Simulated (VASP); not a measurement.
# CrO2: structure and properties in VASP, part 5 of 12

What structure and properties does optB86b-vdW + U give CrO2, and how near are they to the measured ones? The start is a cell from a database of measured crystal structures.

VASP 6.6.1, plane waves and PAW; the level of theory is named at each step.

So far, gap on the k-mesh (eV): step 3 (magnetic start: antiferromagnetic within the cell) 0.326.

### Step 6. Magnetic start: antiferromagnetic, q = (1/2, 1/2, 0)

Level of this step: optB86b-vdW, DFT+U (Cr d 4 eV), spin-polarised from an antiferromagnetic start; plane waves and PAW (Cr_pv, O) (VASP).

Next, a pattern with opposite moments, which needs a doubled cell; q is given in the reciprocal vectors of the primitive cell.

INCAR

```
SYSTEM = CrO2
PREC = Accurate
ENCUT = 520
EDIFF = 1E-06
NELM = 100
ISMEAR = 0
SIGMA = 0.05
LREAL = .FALSE.
ALGO = Normal
GGA = MK
AGGAC = 0
LUSE_VDW = .TRUE.
PARAM1 = 0.1234
PARAM2 = 1
LASPH = .TRUE.
NBANDS = 66
ISPIN = 2
MAGMOM = 3 -3 3 -3 0 0 0 0 0 0 0 0
LDAU = .TRUE.
LDAUTYPE = 2
LDAUL = 2 -1
LDAUU = 4 0
LDAUJ = 0 0
LDAUPRINT = 1
LMAXMIX = 4
LORBIT = 11
LWAVE = .FALSE.
LCHARG = .FALSE.
KPAR = 8
ISIF = 2
```

POSCAR

```
CrO2
1.0
    8.8420000000      0.0000000000      0.0000000000
    4.4210000000      4.4210000000      0.0000000000
    0.0000000000      0.0000000000      2.9170000000
Cr O
4 8
Direct
    0.0000000000      0.0000000000      0.0000000000
    0.5000000000      0.0000000000      0.0000000000
    0.0000000000      0.5000000000      0.5000000000
    0.5000000000      0.5000000000      0.5000000000
    0.0000000000      0.3010000000      0.0000000000
    0.5000000000      0.3010000000      0.0000000000
    0.6990000000      0.8010000000      0.5000000000
    0.1990000000      0.8010000000      0.5000000000
    0.0000000000      0.6990000000      0.0000000000
    0.5000000000      0.6990000000      0.0000000000
    0.3010000000      0.1990000000      0.5000000000
    0.8010000000      0.1990000000      0.5000000000
```

KPOINTS

```
Automatic mesh
0
Gamma
5 5 8
0 0 0
```

PAW data sets: Cr_pv and O (PBE family, release 64).

Command:

```sh
$ mpirun -np 8 vasp_std
```

Output:

```text
[... set-up lines as in an earlier step ...]
 entering main loop
       N       E                     dE             d eps       ncg     rms          rms(c)
DAV:   1     0.136361495796E+04    0.13636E+04   -0.51007E+04 11880   0.165E+03
DAV:   2     0.600459640119E+02   -0.13036E+04   -0.11881E+04 12572   0.513E+02
DAV:   3    -0.878634791808E+02   -0.14791E+03   -0.14220E+03 12878   0.184E+02
DAV:   4    -0.925547807619E+02   -0.46913E+01   -0.46393E+01 13282   0.317E+01
DAV:   5    -0.926687877217E+02   -0.11401E+00   -0.11391E+00 16542   0.456E+00    0.595E+01
DAV:   6    -0.729417362214E+02    0.19727E+02   -0.17451E+02 14308   0.933E+01    0.468E+01
DAV:   7    -0.655056569619E+02    0.74361E+01   -0.55919E+01 12986   0.802E+01    0.263E+01
DAV:   8    -0.644507234651E+02    0.10549E+01   -0.85753E+00 12918   0.187E+01    0.141E+01
DAV:   9    -0.636505153998E+02    0.80021E+00   -0.22298E+00 14434   0.153E+01    0.708E+00
DAV:  10    -0.638065348651E+02   -0.15602E+00   -0.60232E-01 14424   0.598E+00    0.448E+00
DAV:  11    -0.638332865510E+02   -0.26752E-01   -0.18401E-01 14216   0.392E+00    0.245E+00
DAV:  12    -0.638492260910E+02   -0.15940E-01   -0.30606E-02 14048   0.150E+00    0.134E+00
DAV:  13    -0.638556196139E+02   -0.63935E-02   -0.56962E-03 14224   0.590E-01    0.492E-01
DAV:  14    -0.638575770857E+02   -0.19575E-02   -0.21661E-03 13356   0.516E-01    0.267E-01
DAV:  15    -0.638578012324E+02   -0.22415E-03   -0.73165E-04 13696   0.258E-01    0.149E-01
DAV:  16    -0.638581579512E+02   -0.35672E-03   -0.34037E-04 14300   0.126E-01    0.702E-02
DAV:  17    -0.638582472406E+02   -0.89289E-04   -0.10874E-04 14078   0.672E-02    0.372E-02
DAV:  18    -0.638582574851E+02   -0.10244E-04   -0.23483E-05 13822   0.420E-02    0.152E-02
DAV:  19    -0.638582601791E+02   -0.26940E-05   -0.95100E-06 11700   0.183E-02    0.108E-02
DAV:  20    -0.638582601664E+02    0.12675E-07   -0.70371E-07  6658   0.448E-03
   1 F= -.63858260E+02 E0= -.63858260E+02  d E =-.986747E-11  mag=     0.0000
```

Elapsed: 4.5 min, on 8 MPI ranks of Intel Xeon 6975P-C (Granite Rapids), shared host; peak memory 8.3 GiB; 28 min of CPU time.

Parts of OUTCAR (step 6):

```text
   k-points           NKPTS =     45   k-points in BZ     NKDIM =     45   number of bands    NBANDS=     66

   ENCUT  =  520.0 eV  38.22 Ry    6.18 a.u.  16.44 11.63  5.42*2*pi/ulx,y,z

   NELECT =      96.0000    total number of electrons

atom =   1  type =  1  l = 2

 onsite density matrix

spin component  1

  0.6156  0.0000  0.2562 -0.0000 -0.0000
  0.0000  0.6671  0.0000  0.2850  0.0000
  0.2562  0.0000  0.7668 -0.0000  0.0000
 -0.0000  0.2850 -0.0000  0.6671 -0.0000
 -0.0000  0.0000  0.0000 -0.0000  0.3597

spin component  2

  0.2520 -0.0000 -0.1146 -0.0000  0.0000
 -0.0000  0.2020 -0.0000 -0.1140  0.0000
 -0.1146 -0.0000  0.1354  0.0000  0.0000
 -0.0000 -0.1140  0.0000  0.2020  0.0000
  0.0000  0.0000  0.0000  0.0000  0.1196

 occupancies and eigenvectors

  o =  0.0651  v =  0.0000  0.0000  0.0000  0.0000  0.0000  0.5227  0.0000  0.8525  0.0000 -0.0000      0.0000  0.0000  0.0000  0.0000  0.0000  0.0000  0.0000  0.0000  0.0000  0.0000
  o =  0.0880  v =  0.0000  0.0000  0.0000  0.0000  0.0000 -0.0000  0.7071 -0.0000  0.7071  0.0000      0.0000  0.0000  0.0000  0.0000  0.0000  0.0000  0.0000  0.0000  0.0000  0.0000
  o =  0.1196  v =  0.0000  0.0000  0.0000  0.0000  0.0000  0.0000 -0.0000  0.0000 -0.0000  1.0000      0.0000  0.0000  0.0000  0.0000  0.0000  0.0000  0.0000  0.0000  0.0000  0.0000
  o =  0.3160  v =  0.0000  0.0000  0.0000  0.0000  0.0000 -0.0000  0.7071  0.0000 -0.7071 -0.0000      0.0000  0.0000  0.0000  0.0000  0.0000  0.0000  0.0000  0.0000  0.0000  0.0000
  o =  0.3223  v =  0.0000  0.0000  0.0000  0.0000  0.0000 -0.8525 -0.0000  0.5227  0.0000  0.0000      0.0000  0.0000  0.0000  0.0000  0.0000  0.0000  0.0000  0.0000  0.0000  0.0000
  o =  0.3597  v =  0.0000  0.0000 -0.0000 -0.0000  1.0000  0.0000  0.0000  0.0000  0.0000  0.0000      0.0000  0.0000  0.0000  0.0000  0.0000  0.0000  0.0000  0.0000  0.0000  0.0000
  o =  0.3821  v = -0.0000  0.7071 -0.0000 -0.7071 -0.0000  0.0000  0.0000  0.0000  0.0000  0.0000      0.0000  0.0000  0.0000  0.0000  0.0000  0.0000  0.0000  0.0000  0.0000  0.0000
  o =  0.4241  v =  0.8010  0.0000 -0.5987  0.0000 -0.0000  0.0000  0.0000  0.0000  0.0000  0.0000      0.0000  0.0000  0.0000  0.0000  0.0000  0.0000  0.0000  0.0000  0.0000  0.0000
  o =  0.9520  v =  0.0000  0.7071  0.0000  0.7071 -0.0000  0.0000  0.0000  0.0000  0.0000  0.0000      0.0000  0.0000  0.0000  0.0000  0.0000  0.0000  0.0000  0.0000  0.0000  0.0000
  o =  0.9583  v = -0.5987  0.0000 -0.8010  0.0000 -0.0000  0.0000  0.0000  0.0000  0.0000  0.0000      0.0000  0.0000  0.0000  0.0000  0.0000  0.0000  0.0000  0.0000  0.0000  0.0000

atom =   2  type =  1  l = 2

 onsite density matrix

spin component  1

  0.2520  0.0000 -0.1146 -0.0000 -0.0000
  0.0000  0.2020 -0.0000 -0.1140  0.0000
 -0.1146 -0.0000  0.1354  0.0000 -0.0000
 -0.0000 -0.1140  0.0000  0.2020  0.0000
 -0.0000  0.0000 -0.0000  0.0000  0.1196

spin component  2

  0.6156 -0.0000  0.2562  0.0000  0.0000
 -0.0000  0.6671  0.0000  0.2850 -0.0000
  0.2562  0.0000  0.7668 -0.0000  0.0000
  0.0000  0.2850 -0.0000  0.6671 -0.0000
  0.0000 -0.0000  0.0000 -0.0000  0.3597

 occupancies and eigenvectors

  o =  0.0651  v = -0.5227  0.0000 -0.8525  0.0000 -0.0000  0.0000  0.0000  0.0000  0.0000  0.0000      0.0000  0.0000  0.0000  0.0000  0.0000  0.0000  0.0000  0.0000  0.0000  0.0000
  o =  0.0880  v =  0.0000  0.7071  0.0000  0.7071  0.0000  0.0000  0.0000  0.0000  0.0000  0.0000      0.0000  0.0000  0.0000  0.0000  0.0000  0.0000  0.0000  0.0000  0.0000  0.0000
  o =  0.1196  v = -0.0000 -0.0000 -0.0000 -0.0000  1.0000  0.0000  0.0000  0.0000  0.0000  0.0000      0.0000  0.0000  0.0000  0.0000  0.0000  0.0000  0.0000  0.0000  0.0000  0.0000
  o =  0.3160  v = -0.0000 -0.7071  0.0000  0.7071 -0.0000  0.0000  0.0000  0.0000  0.0000  0.0000      0.0000  0.0000  0.0000  0.0000  0.0000  0.0000  0.0000  0.0000  0.0000  0.0000
[...]
o =  0.3119  v = -0.0000 -0.7071 -0.0000 -0.7071 -0.0000  0.0000  0.0000  0.0000  0.0000  0.0000      0.0000  0.0000  0.0000  0.0000  0.0000  0.0000  0.0000  0.0000  0.0000  0.0000
  o =  0.3380  v = -0.8477  0.0000 -0.5305  0.0000 -0.0000  0.0000  0.0000  0.0000  0.0000  0.0000      0.0000  0.0000  0.0000  0.0000  0.0000  0.0000  0.0000  0.0000  0.0000  0.0000
  o =  0.4004  v =  0.0000  0.0000  0.0000  0.0000  0.0000  0.0000 -0.7071 -0.0000 -0.7071  0.0000      0.0000  0.0000  0.0000  0.0000  0.0000  0.0000  0.0000  0.0000  0.0000  0.0000
  o =  0.4310  v =  0.0000  0.0000  0.0000  0.0000  0.0000 -0.8026  0.0000 -0.5965  0.0000  0.0000      0.0000  0.0000  0.0000  0.0000  0.0000  0.0000  0.0000  0.0000  0.0000  0.0000
  o =  0.9326  v =  0.0000  0.0000  0.0000  0.0000  0.0000  0.0000  0.7071 -0.0000 -0.7071 -0.0000      0.0000  0.0000  0.0000  0.0000  0.0000  0.0000  0.0000  0.0000  0.0000  0.0000
  o =  0.9556  v =  0.0000  0.0000  0.0000  0.0000  0.0000  0.5965  0.0000 -0.8026  0.0000  0.0000      0.0000  0.0000  0.0000  0.0000  0.0000  0.0000  0.0000  0.0000  0.0000  0.0000

 E-fermi :   5.1947

 spin component 1
 k-point     1 :       0.0000    0.0000    0.0000
  band No.  band energies     occupation
    ...
     44       3.5060      1.00000
     45       4.0299      1.00000
     46       4.4224      1.00000
     47       4.4352      1.00000
     48       4.9533      1.00000
     49       5.5465      0.00000
     50       6.6349      0.00000
     51       6.8777      0.00000
     52       7.3568      0.00000
     53       7.5720      0.00000
    ...

 k-point     2 :       0.2000    0.0000    0.0000
  band No.  band energies     occupation
    ...
     44       3.6937      1.00000
     45       4.0233      1.00000
     46       4.0832      1.00000
     47       4.2378      1.00000
     48       4.8671      1.00000
     49       5.7136      0.00000
     50       6.8561      0.00000
     51       7.0257      0.00000
     52       7.3942      0.00000
     53       7.8313      0.00000
    ...

Total vdW correction in eV:     17.1646042

  Total        2.9398239      2.9398239      7.2702438     -0.1898373      0.0000000      0.0000000
  in kB       41.3070746     41.3070746    102.1532302     -2.6673790      0.0000000      0.0000000
  external PRESSURE =      61.5891265 kB  Pullay stress =       0.0000000 kB

 POSITION                                       TOTAL-FORCE (eV/Angst)
 -----------------------------------------------------------------------------------
      0.00000      0.00000      0.00000         0.000000     -0.000000     -0.000000
      4.42100      0.00000      0.00000         0.000000     -0.000000     -0.000000
      2.21050      2.21050      1.45850         0.000000     -0.000000     -0.000000
      6.63150      2.21050      1.45850         0.000000     -0.000000     -0.000000
      1.33072      1.33072      0.00000        -0.107325     -0.107325     -0.000000
      5.75172      1.33072      0.00000        -0.107325     -0.107325      0.000000
      9.72178      3.54122      1.45850         0.324635     -0.324635     -0.000000
      5.30078      3.54122      1.45850         0.324635     -0.324635     -0.000000
      3.09028      3.09028      0.00000         0.107325      0.107325      0.000000
      7.51128      3.09028      0.00000         0.107325      0.107325      0.000000
      3.54122      0.87978      1.45850        -0.324635      0.324635     -0.000000
      7.96222      0.87978      1.45850        -0.324635      0.324635     -0.000000
 -----------------------------------------------------------------------------------
    total drift:                               -0.000000     -0.000000      0.000000

  FREE ENERGIE OF THE ION-ELECTRON SYSTEM (eV)
  ---------------------------------------------------
  free  energy   TOTEN  =       -63.8582601664 eV

  energy  without entropy=      -63.8582601664  energy(sigma->0) =      -63.85826017

Total vdW correction in eV:     17.1646765

 magnetization (x)
# of ion       s       p       d       tot
------------------------------------------
    1        0.013   0.024   2.162   2.199
    2       -0.013  -0.024  -2.162  -2.199
    3        0.015   0.025   2.034   2.075
    4       -0.015  -0.025  -2.034  -2.075
    5       -0.004  -0.096   0.000  -0.100
    6        0.004   0.096   0.000   0.100
    7        0.000  -0.026   0.000  -0.026
    8       -0.000   0.026   0.000   0.026
    9       -0.004  -0.096   0.000  -0.100
   10        0.004   0.096   0.000   0.100
   11        0.000  -0.026   0.000  -0.026
   12       -0.000   0.026   0.000   0.026
--------------------------------------------------
tot          0.000   0.000   0.000   0.000

[... 2 parts as in an earlier step ...]

[... 13 further parts left out ...]
```

At this level the cell is under a pressure of 6.2 GPa, so at these settings it is away from equilibrium.

This step gave:

* SCF cycles: 20
* irreducible k-points: 45
* free energy (TOTEN): -63.8583 eV
* Fermi energy: 5.195 eV
* pressure: 6.159 GPa
* valence top at k: 0.4, 0, 0.5
* conduction bottom at k: 0.4, 0, 0.375
* gap on the k-mesh: 0.4477 eV
* least direct gap on the k-mesh: 0.5932 eV

Spin moment in the PAW sphere by atom:

```
atom  spin moment in the PAW sphere (μB)
 Cr1                                2.20
 Cr2                               -2.20
 Cr3                                2.08
 Cr4                               -2.08
  O5                               -0.10
  O6                                0.10
  O7                               -0.03
  O8                                0.03
  O9                               -0.10
 O10                                0.10
 O11                               -0.03
 O12                                0.03
```

Force by atom:

| atom | x (eV/Å) | y (eV/Å) | z (eV/Å) | size |
| --- | --- | --- | --- | --- |
| Cr1 | 0.000 | 0.000 | 0.000 | 0.000 |
| Cr2 | 0.000 | 0.000 | 0.000 | 0.000 |
| Cr3 | 0.000 | 0.000 | 0.000 | 0.000 |
| Cr4 | 0.000 | 0.000 | 0.000 | 0.000 |
| O5 | -0.107 | -0.107 | 0.000 | 0.152 |
| O6 | -0.107 | -0.107 | 0.000 | 0.152 |
| O7 | 0.325 | -0.325 | 0.000 | 0.459 |
| O8 | 0.325 | -0.325 | 0.000 | 0.459 |
| O9 | 0.107 | 0.107 | 0.000 | 0.152 |
| O10 | 0.107 | 0.107 | 0.000 | 0.152 |
| O11 | -0.325 | 0.325 | 0.000 | 0.459 |
| O12 | -0.325 | 0.325 | 0.000 | 0.459 |

The energy lies +36.9 meV an atom from the first pattern. The run ends antiferromagnetic with a largest moment of 2.20 μB, and the mesh shows a gap of 0.45 eV.

### Step 7. The orders side by side

This step: collinear orders at optB86b-vdW, DFT+U (Cr d 4 eV); plane waves and PAW (VASP 6.6.1).

No new run; the numbers come from the runs before.

Patterns, by row:

```
                                 start  atoms  energy less that of the first (meV/atom)  largest site moment (μB)          end state
                         ferromagnetic      6                                         0                      2.37      ferromagnetic
     antiferromagnetic within the cell      6                                      54.2                      2.03  antiferromagnetic
    antiferromagnetic, q = (0, 0, 1/2)     12                                      40.3                      2.09  antiferromagnetic
antiferromagnetic, q = (1/2, 1/2, 1/2)     12                                      37.3                      2.11  antiferromagnetic
  antiferromagnetic, q = (1/2, 1/2, 0)     12                                      36.9                       2.2  antiferromagnetic
```

The session goes on in the lowest magnetic state found: ferromagnetic. The patterns fill cells of other size, so they are sampled unlike, which blurs small differences between them. The next one lies 36.9 meV an atom higher.

(Part 5 of 12 ends here.)

[Lines on the potential files, build, host, timing and source positions are cut from VASP's logs without a mark.]

[Logs are printed without paths, hosts, clocks, repeated set-up lines and the standing remarks that a program may print on its own settings, such as how far it seeks lower states.]

[Hosts, paths, dates, database ids (printed as entryN), source tags and the programs' standing remarks are cut or masked in the printed files.]

[A measured line is paired with the nearest computed mode of its activity, which favours agreement.]

[In band tables of VASP the shares of atoms and orbitals are scaled to a sum of 1 inside the atoms' spheres.]
